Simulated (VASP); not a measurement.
# BeTe (P1) in VASP: notebook

The runs below take BeTe through single point, with PBE.

Everything below comes from runs of VASP 6.6.1. Logs are shortened: lines on timing, memory, paths and dates and some standing lists are left out, and cuts for length are marked.

## 1. The cell of the first run

The typed cell holds 16 atoms: a = 8.001 Å, b = 8.001 Å, c = 8.001 Å, α = 60.00°, β = 60.00°, γ = 60.00°.

## 2. Single point, PBE

INCAR

```
SYSTEM = BeTe
PREC     = Accurate       ! precision mode
ENCUT    = 520            ! plane-wave cutoff, eV
EDIFF    = 1E-6           ! SCF threshold, eV
ISMEAR   = -1             ! smearing method
SIGMA    = 0.026          ! smearing width, eV
LREAL    = Auto         
LASPH    = .TRUE.         ! aspherical terms in the spheres
NELM     = 100            ! most SCF steps
ALGO     = Normal         ! electronic algorithm
ISIF     = 2              ! what is computed and relaxed
LWAVE    = .FALSE.        ! write WAVECAR
LCHARG   = .TRUE.         ! write CHGCAR
GGA      = PE             ! functional
LELF     = .TRUE.         ! ELF
LVHAR    = .TRUE.       
NBANDS   = 46             ! bands
```

KPOINTS

```
regular mesh
0
G
  2 2 2
  0 0 0
```

POSCAR

```
BeTe
1.0
    0.0000000000      5.6572472447      5.6572472447
    5.6572472447      0.0000000000      5.6572472447
    5.6572472447      5.6572472447      0.0000000000
Be Te
8 8
Direct
   -0.0072090715     -0.0012088035     -0.0022260827
    0.0046112533     -0.0000943922      0.5179009991
   -0.0076592905      0.4834334406      0.0153676331
    0.0113670125      0.5163461793      0.4776998217
    0.4815561142      0.0260656806     -0.0003185295
    0.5126568408      0.0055400619      0.4792508410
    0.5132658826      0.5184850287     -0.0201727086
    0.4954496204      0.5028277671      0.4851942794
    0.1054796572      0.1166007904      0.1486269671
    0.1376030543      0.1387334628      0.6122853307
    0.1446299701      0.6188077608      0.1094257460
    0.1170496836      0.6307205334      0.6387300826
    0.6122044610      0.1458642277      0.1151072194
    0.6301919195      0.1190192811      0.6205011639
    0.6306429339      0.6426215512      0.1125642866
    0.6363820325      0.6331767634      0.6035581180
```

Potentials or basis: VASP PAW PBE potentials, release 64 (Be, Te).

Command:

```sh
cat potpaw_PBE.64/Be/POTCAR potpaw_PBE.64/Te/POTCAR > POTCAR
mpirun -np 1 vasp_std > vasp.out
```

OUTCAR:

```text
SYSTEM = BeTe
   PREC = Accurate
   ENCUT = 520
   EDIFF = 1E-6
   ISMEAR = -1
   LREAL = Auto
   LASPH = .TRUE.
   NELM = 100
   ISIF = 2
   GGA = PE

 ion  position               nearest neighbor table
   1  0.993  0.999  0.998-  11 2.49  13 2.49   9 2.50  10 2.53
   2  0.005  1.000  0.518-  10 2.40  12 2.41   9 2.42  14 2.45
   3  0.992  0.483  0.015-  15 2.38   9 2.40  12 2.47  11 2.51
   4  0.011  0.516  0.478-  11 2.41  16 2.45  10 2.47  12 2.50
   5  0.482  0.026  1.000-  13 2.39   9 2.47  14 2.49  15 2.51
   6  0.513  0.006  0.479-  13 2.38  16 2.43  14 2.43  10 2.45
[... 8 lines left out ...]
  15  0.631  0.643  0.113-   3 2.38   8 2.44   7 2.45   5 2.51
  16  0.636  0.633  0.604-   6 2.43   4 2.45   7 2.46   8 2.55

  LATTYP: Found a face centered cubic cell.
 ALAT       =    11.3144944894

  Lattice vectors:

 A1 = (   0.0000000000,   5.6572472447,   5.6572472447)
 A2 = (   5.6572472447,   0.0000000000,   5.6572472447)
 A3 = (   5.6572472447,   5.6572472447,   0.0000000000)

Analysis of symmetry for initial positions (statically):
=====================================================================
 Subroutine PRICEL returns:
 Original cell was already a primitive cell.

 Routine SETGRP: Setting up the symmetry group for a
 face centered cubic supercell.

 Subroutine GETGRP returns: Found  1 space group operations
 (whereof  1 operations were pure point group operations)
 out of a pool of 48 trial point group operations.

The static configuration has the point symmetry C_1 .

Analysis of symmetry for dynamics (positions and initial velocities):
=====================================================================
 Subroutine PRICEL returns:
 Original cell was already a primitive cell.

 Routine SETGRP: Setting up the symmetry group for a
 face centered cubic supercell.

 Subroutine GETGRP returns: Found  1 space group operations
 (whereof  1 operations were pure point group operations)
 out of a pool of 48 trial point group operations.

The dynamic configuration has the point symmetry C_1 .

 Subroutine INISYM returns: Found  1 space group operations
 (whereof  1 operations are pure point group operations),
 and found     1 'primitive' translations

----------------------------------------------------------------------------------------

                                     Primitive cell

  volume of cell :     362.1141

  direct lattice vectors                    reciprocal lattice vectors
     0.000000000  5.657247245  5.657247245    -0.088382208  0.088382208  0.088382208
     5.657247245  0.000000000  5.657247245     0.088382208 -0.088382208  0.088382208
     5.657247245  5.657247245  0.000000000     0.088382208  0.088382208 -0.088382208

  length of vectors
     8.000555779  8.000555779  8.000555779     0.153082474  0.153082474  0.153082474

  position of ions in fractional coordinates (direct lattice)
     0.992790928  0.998791197  0.997773917
     0.004611253  0.999905608  0.517900999
     0.992340709  0.483433441  0.015367633
     0.011367013  0.516346179  0.477699822
     0.481556114  0.026065681  0.999681471
     0.512656841  0.005540062  0.479250841
[... 8 lines left out ...]
     0.630642934  0.642621551  0.112564287
     0.636382033  0.633176763  0.603558118

  ion indices of the primitive-cell ions
   primitive index   ion index
                 1           1
                 2           2
                 3           3
                 4           4
                 5           5
                 6           6
[... 8 lines left out ...]
                15          15
                16          16

----------------------------------------------------------------------------------------

 KPOINTS: regular mesh

Automatic generation of k-mesh.
 Grid dimensions read from file:
 generate k-points for:    2    2    2

 Generating k-lattice:

  Cartesian coordinates                     Fractional coordinates (reciprocal lattice)
    -0.044191104  0.044191104  0.044191104     0.500000000  0.000000000  0.000000000
     0.044191104 -0.044191104  0.044191104     0.000000000  0.500000000  0.000000000
     0.044191104  0.044191104 -0.044191104     0.000000000  0.000000000  0.500000000

  Length of vectors
     0.076541237  0.076541237  0.076541237

  Shift w.r.t. Gamma in fractional coordinates (k-lattice)
     0.000000000  0.000000000  0.000000000

 Subroutine IBZKPT returns following result:
 ===========================================

 Found      8 irreducible k-points:

 Following reciprocal coordinates:
            Coordinates               Weight
  0.000000  0.000000  0.000000      1.000000
  0.500000  0.000000  0.000000      1.000000
  0.000000  0.500000  0.000000      1.000000
  0.000000  0.000000  0.500000      1.000000
  0.500000  0.500000  0.500000      1.000000
  0.500000  0.500000  0.000000      1.000000
  0.000000  0.500000  0.500000      1.000000
  0.500000  0.000000  0.500000      1.000000
   k-points           NKPTS =      8   k-points in BZ     NKDIM =      8   number of bands    NBANDS=     46
   number of dos      NEDOS =    301   number of ions     NIONS =     16
   total plane-waves  NPLWV = 216000
   dimension x,y,z NGX =    60 NGY =   60 NGZ =   60
   dimension x,y,z NGXF=   120 NGYF=  120 NGZF=  120
   ions per type =               8   8
   NGX,Y,Z   is equivalent  to a cutoff of  12.47, 12.47, 12.47 a.u.
   NGXF,Y,Z  is equivalent  to a cutoff of  24.94, 24.94, 24.94 a.u.
 SYSTEM =  BeTe
   PREC   = accura    normal or accurate (medium, high low for compatibility)
   ISTART =      0    job   : 0-new  1-cont  2-samecut
   ICHARG =      2    charge: 1-file 2-atom 10-const
   ISPIN  =      1    spin polarized calculation?
   LNONCOLLINEAR =      F non collinear calculations
   LSORBIT =      F    spin-orbit coupling
   LASPH  =      T    aspherical Exc in radial PAW
   ENCUT  =  520.0 eV  38.22 Ry    6.18 a.u.  14.88 14.88 14.88*2*pi/ulx,y,z
   NELM   =    100;   NELMIN=  2; NELMDL= -5     # of ELM steps
   EDIFF  = 0.1E-05   stopping-criterion for ELM
   LREAL  =      T    real-space projection
   EDIFFG = 0.1E-04   stopping-criterion for IOM
   NSW    =      0    number of steps for IOM
   IBRION =     -1    ionic relax: 0-MD 1-quasi-New 2-CG
   NFREE  =      0    steps in history (QN), initial steepest desc. (CG)
   ISIF   =      2    stress and relaxation
   ISYM   =      2    0-nonsym 1-usesym 2-fastsym
   POTIM  = 0.5000    time-step for ionic-motion
   TEBEG  =    0.0;   TEEND  =   0.0 temperature during run
   PSTRESS=    0.0 pullay stress
   NELECT =      64.0000    total number of electrons
   NUPDOWN=      -1.0000    fix difference up-down
   EMIN   =  10.00;   EMAX   =-10.00  energy-range for DOS
   EFERMI =   0.00;   METHOD = LEGACY
   ISMEAR =    -1;   SIGMA  =   0.03  broadening in eV -4-tet -1-fermi 0-gaus
   EFERMI_NEDOS =   21; number of points for ismear=-14 and -15
   IALGO  =     38    algorithm
   IMIX   =      4    mixing-type and parameters
     AMIX     =   0.40;   BMIX     =  1.00
     AMIX_MAG =   1.60;   BMIX_MAG =  1.00
  volume/ion in A,a.u.               =      22.63       152.73
  Fermi-wavevector in a.u.,A,eV,Ry     =   0.918727  1.736142 11.484116  0.844059
  Thomas-Fermi vector in A             =   2.043841
   LORBIT       =      0    0 simple, 1 ext, 2 COOP (PROOUT), +10 PAW based schemes
   GGA     = PE    functional components
   LHFCALC =     F    Hartree Fock is set to
   AEXX    =    0.0000 exact exchange contribution
   IVDW    =     0    specifies the selected vdW correction
   LEPSILON=     F    determine dielectric tensor
   LRPA    =     F    only Hartree local field effects (RPA)
 non-spin polarized calculation
  energy-cutoff  :      520.00
  volume of cell :      362.11
 maximum number of plane-waves:      9762
 NGX is ok and might be reduce to    60
   NGX = 29   NGY = 29   NGZ = 29

 number of electron      63.9999998 magnetization

 Free energy of the ion-electron system (eV)
  ---------------------------------------------------
  ext. energy  EPLUGINS =         0.00000000
  ---------------------------------------------------
  free energy    TOTEN  =       -59.97719666 eV

  energy without entropy =      -59.97719666  energy(sigma->0) =      -59.97719666

 E-fermi :   5.5743     XC(G=0):  -8.9965

 val. band max:        4.9865549765   @ k =   0.0000   0.0000   0.0000
 cond. band min:       6.8957923345   @ k =   0.0000   0.0000   0.0000
 fundamental gap:      1.9092373581
 Fermi energy:         5.5742807511

 k-point     1 :       0.0000    0.0000    0.0000
  band No.  band energies     occupation
      1      -7.2490      2.00000
      2      -5.9877      2.00000
      3      -5.9326      2.00000
      4      -5.9108      2.00000
      5      -5.8821      2.00000
      6      -5.4478      2.00000
[... 36 lines left out ...]
     43       8.5845      0.00000
     44       8.6168      0.00000

 k-point     2 :       0.5000    0.0000    0.0000
  band No.  band energies     occupation
      1      -6.7182      2.00000
      2      -6.6965      2.00000
      3      -5.8514      2.00000
      4      -5.7694      2.00000
      5      -5.7147      2.00000
      6      -5.6809      2.00000
[... 36 lines left out ...]
     43       9.4832      0.00000
     44       9.5755      0.00000

 k-point     3 :       0.0000    0.5000    0.0000
  band No.  band energies     occupation
      1      -6.7338      2.00000
      2      -6.6828      2.00000
      3      -5.8693      2.00000
      4      -5.7346      2.00000
      5      -5.7087      2.00000
      6      -5.6654      2.00000
[... 224 lines left out ...]
     43      10.2443      0.00000
     44      10.3230      0.00000

 k-point     8 :       0.5000    0.0000    0.5000
  band No.  band energies     occupation
      1      -6.5724      2.00000
      2      -6.4726      2.00000
      3      -6.1310      2.00000
      4      -6.0096      2.00000
      5      -5.9463      2.00000
      6      -5.8696      2.00000
[... 36 lines left out ...]
     43      10.2633      0.00000
     44      10.3437      0.00000
 [bands above 44 left out]

------------------------ aborting loop because EDIFF is reached ----------------------------------------

  FORCE on cell =-STRESS in cart. coord.  units (eV):
  Direction    XX          YY          ZZ          XY          YZ          ZX
  --------------------------------------------------------------------------------------
  -------------------------------------------------------------------------------------
  Total        1.7752005      1.9566622      1.6201012     -0.0285697     -0.0927276     -0.2550570
  in kB        7.8543911      8.6572699      7.1681528     -0.1264067     -0.4102740     -1.1285022
  external PRESSURE =       7.8932712 kB  Pullay stress =       0.0000000 kB

 VOLUME and BASIS-vectors are now :
 -----------------------------------------------------------------------------
  energy-cutoff  :      520.00
  volume of cell :      362.11
      direct lattice vectors                 reciprocal lattice vectors
     0.000000000  5.657247245  5.657247245    -0.088382208  0.088382208  0.088382208
     5.657247245  0.000000000  5.657247245     0.088382208 -0.088382208  0.088382208
     5.657247245  5.657247245  0.000000000     0.088382208  0.088382208 -0.088382208

 POSITION                                       TOTAL-FORCE (eV/Angst)
 -----------------------------------------------------------------------------------
     11.29506     11.26112     11.26687        -0.065844      0.018091      0.191669
      8.58661      2.95598      5.68280        -0.016360     -0.275553     -0.156273
      2.82184      5.70086      8.34882         0.008865      0.084700      0.635848
      5.62356      2.76677      2.98540         0.223408      0.272699     -0.165662
      5.80291      8.37973      2.87174        -0.483148     -0.107445     -0.234437
      2.74258      5.61147      2.93157         0.273596      0.178562     -0.279729
[... 8 lines left out ...]
      4.27227      4.20451      7.20317         0.307209     -0.252934     -0.493267
      6.99652      7.01465      7.18221        -0.170158     -0.102798     -0.248420
 -----------------------------------------------------------------------------------
    total drift:                                0.009062      0.014042      0.003828

  FREE ENERGIE OF THE ION-ELECTRON SYSTEM (eV)
  ---------------------------------------------------
  free  energy   TOTEN  =       -59.9771966551 eV

  energy  without entropy=      -59.9771966551  energy(sigma->0) =      -59.97719666
```

Wall time 6.6 min (1 thread of Intel Xeon 8259CL, shared host); peak memory 0.51 GiB.

What came out:

| Quantity | Value |
| --- | --- |
| Free energy | -59.9772 eV |
| Pressure | 0.8 GPa |
| Largest force | 0.740 eV/Å |
| Band gap on the k mesh | 1.91 eV |

Forces in eV/Å, atoms in the order of the input:
```
Be  -0.066  0.018  0.192
Be  -0.016 -0.276 -0.156
Be   0.009  0.085  0.636
Be   0.223  0.273 -0.166
Be  -0.483 -0.107 -0.234
Be   0.274  0.179 -0.280
Be  -0.098 -0.026  0.054
Be   0.234  0.412  0.048
Te  -0.547 -0.129  0.323
Te   0.367  0.251 -0.344
Te   0.478 -0.524 -0.046
Te  -0.723  0.072  0.008
Te  -0.458  0.321  0.484
Te   0.670 -0.192  0.223
Te   0.307 -0.253 -0.493
Te  -0.170 -0.103 -0.248
```

Levels at points of the mesh, in eV from the valence-band top:
```csv
k point,band 29,band 30,band 31,band 32,band 33,band 34,band 35,band 36
"(0.00, 0.00, 0.00)",-0.98,-0.04,-0.02,0.00,1.91,1.95,2.01,2.46
"(0.50, 0.00, 0.00)",-0.73,-0.67,-0.62,-0.57,2.81,2.85,2.92,2.92
"(0.00, 0.50, 0.00)",-0.78,-0.72,-0.62,-0.51,2.75,2.82,2.84,2.92
"(0.00, 0.00, 0.50)",-0.76,-0.71,-0.59,-0.54,2.73,2.80,2.86,2.98
"(0.50, 0.50, 0.50)",-0.73,-0.70,-0.61,-0.59,2.79,2.84,2.87,2.91
"(0.50, 0.50, 0.00)",-1.28,-1.16,-1.11,-1.07,2.55,2.59,3.63,3.66
"(0.00, 0.50, 0.50)",-1.33,-1.21,-1.06,-1.03,2.55,2.62,3.59,3.62
"(0.50, 0.00, 0.50)",-1.31,-1.17,-1.10,-1.05,2.58,2.62,3.58,3.67
```

Caveat: the k points lie up to 0.48 Å⁻¹ apart; the atoms stand as in a frame of molecular dynamics; spin-orbit coupling is left out, which moves the levels of the heavy elements.

## 3. Single point, PBE

INCAR

```
  ALGO = Normal
  EDIFF = 1E-6
  ENCUT = 520
  GGA = PE
  ISIF = 2
  ISMEAR = -1
  LASPH = True
  LCHARG = True
  LELF = True
  LREAL = Auto
  LVHAR = True
  LWAVE = False
  NBANDS = 46
  NELM = 60
  PREC = Accurate
  SIGMA = 0.026
```

KPOINTS

```
k-points
0
Gamma
  2 2 2
```

POSCAR

```
BeTe
1.0
    0.0000000000      5.6572472447      5.6572472447
    5.6572472447      0.0000000000      5.6572472447
    5.6572472447      5.6572472447      0.0000000000
Be Te
8 8
Direct
    0.0020285484      0.0039077309     -0.0070831269
   -0.0111746928      0.0095237132      0.5133107807
   -0.0000178532      0.5018826078      0.0111824704
    0.0132747424      0.5077466789      0.5035769831
    0.4793289709      0.0080142334      0.0072311671
    0.5030677248      0.0131248462      0.4830958206
    0.5131050270      0.5197904339     -0.0214986185
    0.4935090123      0.5072045424      0.5135095523
    0.1021202495      0.1156814386      0.1481687937
    0.1381811624      0.1400965816      0.6234479151
    0.1389010354      0.6229102861      0.1067231948
    0.1218110099      0.6318092255      0.6380744634
    0.6169485527      0.1531938525      0.1017354333
    0.6196727575      0.1282996780      0.6312124688
    0.6305769124      0.6376973365      0.1164556668
    0.6352352734      0.6390072492      0.6003106905
```

Potentials or basis: VASP PAW PBE potentials, release 64 (Be, Te).

Command:

```sh
cat potpaw_PBE.64/Be/POTCAR potpaw_PBE.64/Te/POTCAR > POTCAR
mpirun -np 1 vasp_std > vasp.out
```

It took 5.7 min on 1 thread of Intel Xeon 8259CL, shared host; peak memory 0.51 GiB.

It converged, with:

* Free energy: -59.9370 eV
* Pressure: 0.9 GPa
* Largest force: 1.279 eV/Å
* Band gap on the k mesh: 1.83 eV

Forces in eV/Å, atoms in the order of the input:
```
Be   0.055 -0.098 -0.399
Be   0.119  0.398  0.078
Be  -0.510 -0.225 -0.445
Be  -0.313 -0.621  0.098
Be   0.018  0.027  0.223
Be  -0.069  0.130  0.370
Be   0.015 -0.208 -0.010
Be  -0.689 -0.364  0.038
Te  -0.036 -0.081  0.850
Te  -0.273 -0.474 -0.631
Te   1.104  0.568  0.309
Te  -0.042 -0.065  0.189
Te  -0.294  0.683 -0.324
Te   0.144 -0.293  0.005
Te   0.383  0.144 -0.586
Te   0.389  0.480  0.232
```

Stress tensor (GPa, compression positive):
```
0.98 0.05 0.24
0.05 0.97 0.37
0.24 0.37 0.85
```

Levels at points of the mesh, in eV from the valence-band top:
```
           k point  band 29  band 30  band 31  band 32  band 33  band 34  band 35  band 36
(0.00, 0.00, 0.00)    -1.04    -0.22    -0.12     0.00     1.83     1.87     1.93     2.48
(0.50, 0.00, 0.00)    -0.90    -0.80    -0.72    -0.59     2.68     2.74     2.80     2.84
(0.00, 0.50, 0.00)    -1.00    -0.82    -0.69    -0.56     2.68     2.72     2.81     2.83
(0.00, 0.00, 0.50)    -0.89    -0.86    -0.75    -0.64     2.62     2.69     2.75     2.84
(0.50, 0.50, 0.50)    -0.88    -0.77    -0.73    -0.58     2.74     2.79     2.82     2.87
(0.50, 0.50, 0.00)    -1.32    -1.28    -1.22    -1.18     2.46     2.46     3.51     3.55
(0.00, 0.50, 0.50)    -1.34    -1.31    -1.26    -1.10     2.46     2.51     3.50     3.53
(0.50, 0.00, 0.50)    -1.35    -1.33    -1.28    -1.09     2.47     2.50     3.48     3.55
```

Caveat: the k points lie up to 0.48 Å⁻¹ apart; the atoms stand as in a frame of molecular dynamics; spin-orbit coupling is left out, which moves the levels of the heavy elements; forces of over 1 eV/Å act on the atoms, so gaps and moduli don't describe the material at rest.
